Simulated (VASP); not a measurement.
Calculation: PBE GGA, VASP's PBE PAW potentials (set 64) (plane waves; VASP).

Input for VASP

### KPOINTS
```
Automatic mesh
0
G
  1 1 1
0 0 0
```

File POSCAR:
```
Ga32As31C
1
   11.5222104216     0.0000000000     0.0000000000
    0.0000000000    11.5222104216     0.0000000000
    0.0000000000     0.0000000000    11.5222104216
Ga As C
32 31 1
Direct
  0.5011199683   0.0027952857   0.0025784896
  0.7499192071   0.2500054232   0.0023412973
  0.7499627254   0.0024275290   0.2498054364
  0.9999332536   0.0003758845   0.0001978645
  0.2524971665   0.2512716442   0.0025193004
  0.4999393283   0.5001199943   0.0022105034
  0.7489125171   0.7472976169   0.0026178613
  0.2523319698   0.0024984297   0.2510363548
  0.5199991548   0.2704402433   0.2704974916
  0.7289445627   0.4791805881   0.2704171339
  0.4998889094   0.0021762070   0.4999833520
  0.7289120974   0.2700618714   0.4793847986
  0.7489486450   0.0025148404   0.7474180324
  0.9971034557   0.4988909064   0.0026476163
  0.2502415339   0.7500487708   0.0001766467
  0.9975586201   0.2501603063   0.2500513785
  0.2521480495   0.5002350822   0.2497995407
  0.5000464427   0.7478514682   0.2499680021
  0.9971883971   0.0027591687   0.4988142275
  0.2521807516   0.2500611319   0.5000193703
  0.5198394432   0.4794466001   0.4793723979
  0.7499475136   0.7475423524   0.4999214955
  0.2502498721   0.0004094490   0.7498529004
  0.4999640483   0.2502221742   0.7476612503
  0.7499522652   0.4999873442   0.7473966156
  0.9970849550   0.7471911935   0.2511032151
  0.9973481227   0.4999066681   0.4999444559
  0.2524694041   0.7474058879   0.4988285457
  0.9971463166   0.2511258358   0.7471877094
  0.2523415276   0.4991520702   0.7475117093
  0.5012170936   0.7473488311   0.7472228949
  0.9998705211   0.7499965941   0.7497910422
  0.6229471566   0.1306493320   0.1307354856
  0.8690002225   0.3765348787   0.1307339365
  0.8690169585   0.1306070870   0.3766105242
  0.1249353656   0.1254546550   0.1254705275
  0.3803956831   0.3732477346   0.1305299993
  0.6264208925   0.6191175376   0.1306602435
  0.8744875964   0.8747869192   0.1253477977
  0.3802877427   0.1303225491   0.3732795771
  0.8687934222   0.6187614128   0.3732010455
  0.6263708510   0.1302628217   0.6194395746
  0.8687090886   0.3728433239   0.6188982481
  0.8744404314   0.1253126931   0.8748859923
  0.1246862183   0.6245126281   0.1252901433
  0.3753839492   0.8750640620   0.1254107101
  0.1248822580   0.3749265819   0.3749459608
  0.3804132867   0.6192887238   0.3764646376
  0.6249547778   0.8748801130   0.3749525485
  0.1247245776   0.1253120070   0.6245199350
  0.3803018153   0.3766627836   0.6194325067
  0.6229344343   0.6189071820   0.6189437337
  0.8744137866   0.8749054361   0.6244477239
  0.3753766548   0.1254511060   0.8750658198
  0.6249132377   0.3749099405   0.8749595223
  0.8744124692   0.6243935932   0.8748897873
  0.1246770704   0.8748016167   0.3749541167
  0.1248034840   0.6243931122   0.6244619624
  0.3752635919   0.8747267595   0.6245713473
  0.1247015911   0.3749119805   0.8749171231
  0.3753227485   0.6245348540   0.8748444559
  0.6249350804   0.8748528737   0.8750017458
  0.1249499141   0.8749776446   0.8749731703
  0.6244668035   0.3745806641   0.3749011668
```

**INCAR**
```
SYSTEM = Ga32As31C
PREC = Normal; ENCUT = 400; LREAL = Auto
LASPH = .TRUE.; ISYM = 0; NELECT = 253.0
EDIFF = 1E-6; NELM = 100; NELMIN = 4
ALGO = Fast; LMAXMIX = 4
ISMEAR = 0; SIGMA = 0.05
GGA = PE
ISPIN = 2; MAGMOM = 64*0.0156; NUPDOWN = 1
LWAVE = .TRUE.; LCHARG = .FALSE.; LORBIT = 11
LHYPERFINE = .TRUE.
```

POTCAR, in this order: Ga As C (PBE.64 set). Program: vasp_gam. Read from the step before: WAVECAR.

The run wrote:

**OUTCAR**
```
 ion  position               nearest neighbor table
   1  0.501  0.003  0.003-  54 2.50  46 2.50  33 2.51  62 2.52
   2  0.750  0.250  0.002-  34 2.49  33 2.49  44 2.51  55 2.51
   3  0.750  0.002  0.250-  35 2.49  33 2.49  39 2.51  49 2.51
   4  1.000  0.000  0.000-  36 2.50  63 2.50  44 2.50  39 2.50
   5  0.252  0.251  0.003-  54 2.50  36 2.50  37 2.51  60 2.52
   6  0.500  0.500  0.002-  38 2.49  37 2.49  61 2.50  55 2.51
   7  0.749  0.747  0.003-  39 2.50  56 2.50  38 2.52  62 2.52
   8  0.252  0.002  0.251-  36 2.50  46 2.50  40 2.52  57 2.52
   9  0.520  0.270  0.270-  64 2.08  37 2.57  33 2.57  40 2.57
  10  0.729  0.479  0.270-  64 2.09  41 2.57  38 2.57  34 2.57
  11  0.500  0.002  0.500-  42 2.49  40 2.49  59 2.51  49 2.51
  12  0.729  0.270  0.479-  64 2.09  43 2.57  35 2.57  42 2.57
  13  0.749  0.003  0.747-  44 2.50  53 2.50  42 2.52  62 2.52
  14  0.997  0.499  0.003-  45 2.50  56 2.50  34 2.52  60 2.52
  15  0.250  0.750  0.000-  46 2.50  63 2.50  61 2.50  45 2.50
  16  0.998  0.250  0.250-  34 2.49  35 2.49  36 2.51  47 2.51
  17  0.252  0.500  0.250-  48 2.49  37 2.49  45 2.50  47 2.51
  18  0.500  0.748  0.250-  38 2.49  48 2.49  46 2.50  49 2.51
  19  0.997  0.003  0.499-  50 2.50  53 2.50  35 2.52  57 2.52
  20  0.252  0.250  0.500-  51 2.49  40 2.49  50 2.51  47 2.51
  21  0.520  0.479  0.479-  64 2.09  52 2.57  48 2.57  51 2.57
  22  0.750  0.748  0.500-  41 2.49  52 2.49  53 2.50  49 2.51
  23  0.250  0.000  0.750-  54 2.50  50 2.50  63 2.50  59 2.50
  24  0.500  0.250  0.748-  51 2.49  42 2.49  54 2.51  55 2.51
...
```

File OSZICAR:
```
       N       E                     dE             d eps       ncg     rms          rms(c)
DAV:   1    -0.265438588358E+03   -0.26544E+03   -0.13566E-05   808   0.757E-03    0.245E-03
RMM:   2    -0.265438588210E+03    0.14828E-06   -0.21068E-06   417   0.256E-03    0.128E-03
RMM:   3    -0.265438588183E+03    0.26504E-07   -0.66721E-07   463   0.120E-03    0.721E-04
RMM:   4    -0.265438588177E+03    0.67703E-08   -0.15959E-07   233   0.595E-04
   1 F= -.26543859E+03 E0= -.26539488E+03  d E =-.874152E-01  mag=     1.0000
```

### OUTCAR
```
------------------------ aborting loop because EDIFF is reached ----------------------------------------
  FORCE on cell =-STRESS in cart. coord.  units (eV):
  Direction    XX          YY          ZZ          XY          YZ          ZX
  --------------------------------------------------------------------------------------
  Total      -25.0351174    -25.0197917    -25.0318661      0.1006558      0.3296179      0.6191815
  in kB      -26.2212148    -26.2051630    -26.2178095      0.1054246      0.3452344      0.6485166
  external PRESSURE =     -26.2147291 kB  Pullay stress =       0.0000000 kB
  volume of cell :     1529.70
      direct lattice vectors                 reciprocal lattice vectors
    11.522210422  0.000000000  0.000000000     0.086788903  0.000000000  0.000000000
     0.000000000 11.522210422  0.000000000     0.000000000  0.086788903  0.000000000
     0.000000000  0.000000000 11.522210422     0.000000000  0.000000000  0.086788903
 POSITION                                       TOTAL-FORCE (eV/Angst)
 -----------------------------------------------------------------------------------
      5.77401      0.03221      0.02971        -0.004834     -0.000451      0.001035
      8.64073      2.88062      0.02698         0.003700     -0.008900      0.001087
      8.64123      0.02797      2.87831         0.001624     -0.001986     -0.001092
     11.52144      0.00433      0.00228        -0.003776     -0.002633     -0.001838
      2.90933      2.89520      0.02903        -0.003251     -0.004033     -0.000833
      5.76041      5.76249      0.02547        -0.005928     -0.004368     -0.001178
      8.62913      8.61052      0.03016        -0.009094     -0.007115      0.006611
      2.90742      0.02879      2.89249         0.002562      0.002099      0.002700
      5.99154      3.11607      3.11673        -0.013811     -0.007092     -0.008769
      8.39905      5.52122      3.11580        -0.001219     -0.000136      0.007707
      5.75983      0.02507      5.76091        -0.005721      0.001144     -0.000796
      8.39868      3.11171      5.52357        -0.002344      0.003418      0.000846
      8.62954      0.02898      8.61191        -0.006935      0.005208     -0.003119
     11.48884      5.74833      0.03051        -0.002003      0.001867      0.001992
      2.88334      8.64222      0.00204        -0.002816     -0.001858     -0.001833
     11.49408      2.88240      2.88114        -0.003638     -0.005805     -0.004999
      2.90530      5.76381      2.87824        -0.004773     -0.003448     -0.001628
      5.76164      8.61690      2.88018        -0.005375     -0.005997     -0.003794
     11.48981      0.03179      5.74744        -0.004941      0.001691     -0.000670
      2.90568      2.88126      5.76133         0.004357     -0.002891      0.001944
      5.98970      5.52428      5.52343         0.018554     -0.007479     -0.007499
      8.64105      8.61334      5.76020         0.001259     -0.006400      0.008681
      2.88343      0.00472      8.63996        -0.002698     -0.003101     -0.002861
      5.76069      2.88311      8.61471        -0.003075     -0.006532     -0.005596
      8.64111      5.76096      8.61166        -0.002665      0.004309     -0.005314
     11.48862      8.60929      2.89326         0.004216      0.003159      0.000692
     11.49165      5.76003      5.76047         0.003491     -0.000204      0.005880
      2.90901      8.61177      5.74761         0.002332     -0.003530     -0.005178
     11.48933      2.89352      8.60925        -0.009756      0.003259     -0.007210
      2.90753      5.75134      8.61299         0.003173     -0.004359     -0.004280
      5.77513      8.61111      8.60966        -0.001561     -0.007062     -0.005572
     11.52072      8.64162      8.63925        -0.002551     -0.001037     -0.000584
      7.17773      1.50537      1.50636        -0.004112     -0.002512     -0.007060
     10.01280      4.33851      1.50634         0.004914      0.006219     -0.002818
     10.01300      1.50488      4.33939         0.005900     -0.000694      0.003145
      1.43953      1.44551      1.44570         0.005123      0.000800      0.000203
      4.38300      4.30064      1.50399        -0.001098     -0.003669     -0.004966
      7.21775      7.13360      1.50549         0.010634      0.002601      0.001379
     10.07603     10.07948      1.44428        -0.002750      0.000699      0.001850
      4.38176      1.50160      4.30101         0.000994      0.000107     -0.004216
     10.01042      7.12950      4.30010         0.008710      0.012441     -0.007467
      7.21718      1.50092      7.13731         0.006695      0.002770      0.001440
     10.00945      4.29598      7.13108         0.014001     -0.002651      0.010949
     10.07549      1.44388     10.08062        -0.002261      0.002491      0.000501
      1.43666      7.19577      1.44362         0.000402     -0.000362      0.000361
      4.32525     10.08267      1.44501         0.001564      0.001591      0.002553
      1.43892      4.31998      4.32021        -0.000185      0.001464      0.001042
      4.38320      7.13557      4.33770        -0.000420      0.004929      0.003635
      7.20086     10.08055      4.32028         0.001748      0.001454     -0.000756
      1.43710      1.44387      7.19585         0.001235      0.002648     -0.002654
      4.38192      4.33999      7.13723        -0.006218      0.003851      0.009404
      7.17758      7.13118      7.13160         0.002806      0.009489      0.010515
     10.07518     10.08084      7.19502         0.000376      0.002807      0.000309
      4.32517      1.44547     10.08269         0.001358      0.002806      0.002545
      7.20038      4.31979     10.08147         0.002535      0.000338     -0.000172
     10.07516      7.19439     10.08066         0.000666      0.002459      0.004878
      1.43656     10.07965      4.32030         0.002911      0.001351      0.000571
      1.43801      7.19439      7.19518         0.003328      0.001920     -0.002685
      4.32387     10.07879      7.19644         0.002378     -0.000158     -0.003868
      1.43684      4.31981     10.08098         0.000913      0.001774      0.001963
      4.32455      7.19602     10.08014         0.002976     -0.000870      0.000889
      7.20063     10.08024     10.08195        -0.001076     -0.001657      0.000107
      1.43970     10.08168     10.08162         0.001258      0.001750     -0.000404
      7.19524      4.31600      4.31969        -0.007805      0.014073      0.014293
 -----------------------------------------------------------------------------------
    total drift:                                0.023074      0.074490      0.024184
  FREE ENERGIE OF THE ION-ELECTRON SYSTEM (eV)
  ---------------------------------------------------
  free  energy   TOTEN  =      -265.4385881765 eV

  energy  without entropy=     -265.3511729569  energy(sigma->0) =     -265.39488057

 total charge

# of ion       s       p       d       tot
------------------------------------------
    1        1.061   1.096   0.115   2.273
    2        1.062   1.121   0.119   2.302
    3        1.062   1.121   0.119   2.302
    4        1.061   1.117   0.119   2.297
    5        1.061   1.096   0.115   2.273
    6        1.062   1.122   0.119   2.303
    7        1.061   1.096   0.115   2.272
    8        1.061   1.097   0.116   2.273
    9        1.051   1.070   0.134   2.255
   10        1.051   1.069   0.133   2.253
   11        1.062   1.122   0.119   2.303
   12        1.051   1.070   0.134   2.254
   13        1.061   1.097   0.116   2.273
   14        1.061   1.096   0.115   2.272
   15        1.061   1.117   0.119   2.297
   16        1.062   1.121   0.119   2.303
   17        1.062   1.122   0.119   2.303
   18        1.062   1.122   0.119   2.303
   19        1.061   1.096   0.115   2.272
   20        1.062   1.121   0.119   2.303
...
```
(Selected blocks of OUTCAR.)

File OUTCAR:
```
 val. band max:        2.2486210947   @ k =   0.0000   0.0000   0.0000

 cond. band min:       2.2623213938   @ k =   0.0000   0.0000   0.0000


 Fermi energy:         2.2554607626

 spin component 1

 k-point     1 :       0.0000    0.0000    0.0000
  band No.  band energies     occupation
      1     -10.0121      1.00000
      2      -9.2413      1.00000
      3      -9.2203      1.00000
      4      -9.2195      1.00000
      5      -9.2188      1.00000
      6      -9.1962      1.00000
      7      -9.1960      1.00000
      8      -8.6536      1.00000
      9      -8.6529      1.00000
     10      -8.6525      1.00000
     11      -8.6321      1.00000
     12      -8.6313      1.00000
     13      -8.6309      1.00000
     14      -8.6272      1.00000
     15      -8.6062      1.00000
     16      -8.6051      1.00000
     17      -8.6049      1.00000
     18      -8.6040      1.00000
     19      -8.6035      1.00000
     20      -8.5036      1.00000
     21      -8.5031      1.00000
     22      -8.5016      1.00000
     23      -8.4795      1.00000
     24      -7.9196      1.00000
     25      -7.9144      1.00000
     26      -7.9143      1.00000
     27      -7.8545      1.00000
     28      -7.8540      1.00000
     29      -7.8534      1.00000
     30      -7.8299      1.00000
     31      -7.8298      1.00000
     32      -7.7846      1.00000
     33      -4.2476      1.00000
     34      -4.2472      1.00000
     35      -4.2464      1.00000
     36      -4.0719      1.00000
     37      -4.0719      1.00000
     38      -4.0714      1.00000
     39      -4.0612      1.00000
     40      -4.0605      1.00000
     41      -4.0592      1.00000
     42      -4.0397      1.00000
     43      -4.0366      1.00000
     44      -4.0335      1.00000
     45      -3.9840      1.00000
     46      -3.2045      1.00000
     47      -3.2040      1.00000
     48      -3.2037      1.00000
     49      -3.2015      1.00000
...
```

At this cut-off the stress carries a Pulay error, which pulls relaxed volumes low. The cell is charged, with a uniform compensating background, which also affects its total energy and pressure.  The supercell is sampled at Γ alone, which is coarse: total energies, pressure and levels can be off, energies of defects by several tenths of an eV.

The cell is a supercell with a defect, built from GaAs (zinc blende): C_As, charge +2. Carbon on arsenic is a shallow acceptor, so this charge leaves three holes at the top of the host's valence band, spread over the cell, and not a +2 state bound to the defect. The "val. band max" and "cond. band min" above both lie among these valence states, so their difference is not the gap of GaAs.
